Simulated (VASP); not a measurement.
These are optB86b-vdW, VASP's PBE PAW potentials (set 64) (plane waves; VASP) values and carry that method's errors.

A VASP calculation is set up with these files.

KPOINTS:
```
Automatic mesh
0
Gamma
5 5 5
0 0 0
```

**INCAR**
```
SYSTEM = KTaO3
PREC = Accurate
ENCUT = 520
EDIFF = 1E-6
NELM = 100
ALGO = Normal
LREAL = .FALSE.
LASPH = .TRUE.
ISMEAR = 0
SIGMA = 0.05
GGA = MK
PARAM1 = 0.1234
PARAM2 = 1.0
LUSE_VDW = .TRUE.
AGGAC = 0.0
LMAXMIX = 6
LWAVE = .FALSE.
LCHARG = .FALSE.
IBRION = 2
ISIF = 3
NSW = 60
EDIFFG = -0.02
```

**POSCAR**
```
KTaO3
1
    3.9900000000     0.0000000000     0.0000000000
    0.0000000000     3.9900000000     0.0000000000
    0.0000000000     0.0000000000     3.9900000000
K Ta O
1 1 3
Direct
  0.0000000000   0.0000000000   0.0000000000
  0.5000000000   0.5000000000   0.5000000000
  0.5000000000   0.0000000000   0.5000000000
  0.0000000000   0.5000000000   0.5000000000
  0.5000000000   0.5000000000   0.0000000000
```

POTCAR, in this order: K_sv Ta_pv O (PBE.64 set). Program: vasp_std.

The run wrote:

**OSZICAR**
```
       N       E                     dE             d eps       ncg     rms          rms(c)
DAV:   1     0.336920340014E+03    0.33692E+03   -0.21790E+04   460   0.169E+03
DAV:   2    -0.241513467282E+02   -0.36107E+03   -0.35497E+03   588   0.449E+02
DAV:   3    -0.402569093475E+02   -0.16106E+02   -0.16075E+02   572   0.947E+01
DAV:   4    -0.406730637974E+02   -0.41615E+00   -0.41598E+00   817   0.128E+01
DAV:   5    -0.406746926287E+02   -0.16288E-02   -0.16288E-02   579   0.798E-01    0.358E+01
DAV:   6    -0.323266259248E+02    0.83481E+01   -0.43324E+01   570   0.463E+01    0.144E+01
DAV:   7    -0.321868088809E+02    0.13982E+00   -0.22762E+00   616   0.101E+01    0.919E+00
DAV:   8    -0.321366352395E+02    0.50174E-01   -0.38832E-01   589   0.535E+00    0.137E+00
DAV:   9    -0.321293769747E+02    0.72583E-02   -0.30766E-02   612   0.125E+00    0.247E-01
DAV:  10    -0.321288601912E+02    0.51678E-03   -0.75430E-03   664   0.641E-01    0.513E-02
DAV:  11    -0.321289161060E+02   -0.55915E-04   -0.35231E-04   657   0.155E-01    0.408E-02
DAV:  12    -0.321289400434E+02   -0.23937E-04   -0.42808E-05   674   0.524E-02    0.855E-03
DAV:  13    -0.321289396735E+02    0.36985E-06   -0.52812E-06   545   0.146E-02
   1 F= -.32128940E+02 E0= -.32128940E+02  d E =-.321289E+02
       N       E                     dE             d eps       ncg     rms          rms(c)
DAV:   1    -0.323087199287E+02   -0.17978E+00   -0.54200E+00   509   0.224E+01    0.399E+00
DAV:   2    -0.321567067032E+02    0.15201E+00   -0.54532E-01   523   0.540E+00    0.185E+00
DAV:   3    -0.321272538966E+02    0.29453E-01   -0.52478E-02   584   0.222E+00    0.727E-01
DAV:   4    -0.321236582038E+02    0.35957E-02   -0.20291E-02   674   0.945E-01    0.409E-01
DAV:   5    -0.321239313221E+02   -0.27312E-03   -0.12920E-03   746   0.211E-01    0.106E-01
DAV:   6    -0.321239660890E+02   -0.34767E-04   -0.34080E-04   677   0.119E-01    0.302E-02
DAV:   7    -0.321239634737E+02    0.26153E-05   -0.21521E-05   699   0.282E-02    0.879E-03
DAV:   8    -0.321239626163E+02    0.85736E-06   -0.13489E-06   498   0.787E-03
   2 F= -.32123963E+02 E0= -.32123963E+02  d E =0.497706E-02
       N       E                     dE             d eps       ncg     rms          rms(c)
DAV:   1    -0.321965594044E+02   -0.72596E-01   -0.17890E+00   502   0.128E+01    0.225E+00
DAV:   2    -0.321457515156E+02    0.50808E-01   -0.17944E-01   509   0.313E+00    0.105E+00
DAV:   3    -0.321361231891E+02    0.96283E-02   -0.17863E-02   634   0.128E+00    0.354E-01
DAV:   4    -0.321351902587E+02    0.93293E-03   -0.54289E-03   668   0.508E-01    0.197E-01
DAV:   5    -0.321353249931E+02   -0.13473E-03   -0.53224E-04   748   0.137E-01    0.351E-02
DAV:   6    -0.321353324681E+02   -0.74750E-05   -0.11078E-04   707   0.721E-02    0.197E-02
DAV:   7    -0.321353361362E+02   -0.36681E-05   -0.65915E-06   665   0.173E-02    0.296E-03
DAV:   8    -0.321353362111E+02   -0.74936E-07   -0.12847E-07   363   0.335E-03
   3 F= -.32135336E+02 E0= -.32135336E+02  d E =-.639654E-02
```

**OUTCAR**
```
------------------------ aborting loop because EDIFF is reached ----------------------------------------
  FORCE on cell =-STRESS in cart. coord.  units (eV):
  Direction    XX          YY          ZZ          XY          YZ          ZX
  --------------------------------------------------------------------------------------
  Total       -0.0043107     -0.0043107     -0.0043107     -0.0000000     -0.0000000      0.0000000
  in kB       -0.1073652     -0.1073652     -0.1073652     -0.0000000     -0.0000000      0.0000000
  external PRESSURE =      -0.1073652 kB  Pullay stress =       0.0000000 kB
  volume of cell :       64.33
      direct lattice vectors                 reciprocal lattice vectors
     4.006801026 -0.000000000  0.000000000     0.249575657 -0.000000000  0.000000000
     0.000000000  4.006801026  0.000000000     0.000000000  0.249575657  0.000000000
    -0.000000000 -0.000000000  4.006801026    -0.000000000 -0.000000000  0.249575657
 POSITION                                       TOTAL-FORCE (eV/Angst)
 -----------------------------------------------------------------------------------
      0.00000      0.00000      0.00000        -0.000000      0.000000      0.000000
      2.00340      2.00340      2.00340         0.000000     -0.000000      0.000000
      2.00340     -0.00000      2.00340        -0.000000     -0.000000      0.000000
     -0.00000      2.00340      2.00340         0.000000     -0.000000      0.000000
      2.00340      2.00340      0.00000        -0.000000      0.000000      0.000000
 -----------------------------------------------------------------------------------
    total drift:                                0.000000      0.000000     -0.000000
  FREE ENERGIE OF THE ION-ELECTRON SYSTEM (eV)
  ---------------------------------------------------
  free  energy   TOTEN  =       -32.1353362111 eV

  energy  without entropy=      -32.1353362111  energy(sigma->0) =      -32.13533621

 reached required accuracy - stopping structural energy minimisation
```
(Selected blocks of OUTCAR.)

### CONTCAR
```
KTaO3
   1.00000000000000
     4.0068010260476887   -0.0000000000000000    0.0000000000000000
     0.0000000000000000    4.0068010260476887    0.0000000000000000
    -0.0000000000000000   -0.0000000000000000    4.0068010260476887
  K               Ta              O
     1     1     3
Direct
     0.0000000000000000    0.0000000000000000    0.0000000000000000
     0.5000000000000000    0.5000000000000000    0.5000000000000000
     0.5000000000000000    0.0000000000000000    0.5000000000000000
     0.0000000000000000    0.5000000000000000    0.5000000000000000
     0.5000000000000000    0.5000000000000000    0.0000000000000000
```

The compound is KTaO3 in the cubic perovskite structure. This run relaxes it. Symmetry was kept, so distortions that lower it aren't found. The start is an unrelaxed cubic cell with a = 3.99 Å.
